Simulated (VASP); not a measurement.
VASP runs on GaSb (space group F-43m) share one base input (PBE GGA, plane waves, VASP's PBE PAW potentials (set 64)) and change the settings named in each case.

KPOINTS:
```
Automatic mesh
0
Gamma
6 6 6
0 0 0
```

### POSCAR
```
GaSb
1
    0.0000000000     3.1084970000     3.1084970000
    3.1084970000     0.0000000000     3.1084970000
    3.1084970000     3.1084970000     0.0000000000
Ga Sb
1 1
Direct
  0.0000000000   0.0000000000   0.0000000000
  0.7500000000   0.7500000000   0.7500000000
```

INCAR:
```
ISMEAR = 1   # Methfessel-Paxton
ALGO = Normal   # blocked Davidson
EDIFF = 1E-6   # SCF stop (eV)
PREC = Accurate
LASPH = T   # aspherical one-centre terms
NELM = 100   # most electronic steps
LMAXMIX = 4   # l cut-off of mixed one-centre charges
ENCUT = 300   # plane-wave cut-off (eV)
SIGMA = 0.1
LWAVE = F
LREAL = F
GGA = PE   # PBE
LCHARG = F
SYSTEM = GaSb
ISIF = 2
```

POTCAR, in this order: Ga_d Sb (PBE.64 set). Program: vasp_std.

```
change                                                                                                                                                        E (eV/atom)  P (GPa)  −TS (eV)
------------------------------------------------------------------------------------------------------------------------------------------------------------  -----------  -------  --------
base run                                                                                                                                                          -3.6719     0.04   -0.0003
GGA_COMPAT = .FALSE., LNONCOLLINEAR = .TRUE., LSORBIT = .TRUE., MAGMOM = 0.0 0.0 0.0 0.0 0.0 0.0, program vasp_ncl                                                -3.7068     0.08   -0.0001
GGA removed, GGA_COMPAT = .FALSE., LNONCOLLINEAR = .TRUE., LSORBIT = .TRUE., MAGMOM = 0.0 0.0 0.0 0.0 0.0 0.0, POTCAR Ga_d Sb (LDA.64 set), program vasp_ncl      -4.3314    -3.50   -0.0003
GGA removed, POTCAR Ga_d Sb (LDA.64 set)                                                                                                                              ___      ___       ___
GGA = PS                                                                                                                                                          -4.0511    -2.24   -0.0003
GGA = RP                                                                                                                                                          -3.3368     1.50   -0.0003
GGA = RE                                                                                                                                                          -3.3867     1.09   -0.0003
GGA removed, LMIXTAU = .TRUE., METAGGA = R2SCAN                                                                                                                  -18.7802    -2.02   -0.0002
GGA = 91                                                                                                                                                          -3.6995    -0.01   -0.0003
```

### Question
What belongs in the gaps?

### Answer

- GGA removed, POTCAR Ga_d Sb (LDA.64 set), E (eV/atom): -4.2943
- GGA removed, POTCAR Ga_d Sb (LDA.64 set), P (GPa): -3.62
- GGA removed, POTCAR Ga_d Sb (LDA.64 set), −TS (eV): -0.0002

Energies of different potentials or functionals have different zeros.  Unless said otherwise, spin-orbit coupling is left out, though it shifts the bands of the heavy elements here.

The structure comes from a computed database's GaSb entry; how it stands against other phases isn't given here. The cell was not relaxed at this level.
